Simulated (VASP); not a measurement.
Input:

```xyz
2
Lattice="0.0000 3.0100 3.0100 3.0100 0.0000 3.0100 3.0100 3.0100 0.0000" Properties=species:S:1:pos:R:3 pbc="T T T"
Sr     0.0000     0.0000     0.0000
S      3.0100     3.0100     3.0100
```

The numbers are results of PBE GGA, VASP's PBE PAW potentials (set 64) (plane waves; VASP), not measurements. Numerical set-up: 400 eV cut-off, 7×7×7 Γ-centred mesh, Gaussian smearing of 0.050 eV, potentials Sr_sv S.

Predict the energy per atom (σ→0), pressure.

energy per atom (σ→0): -5.028 eV/atom
pressure: 1.07 GPa

Only differences to runs with the same potentials and settings are physical.

The compound is SrS in the rock salt structure. The cell was not relaxed at this level.
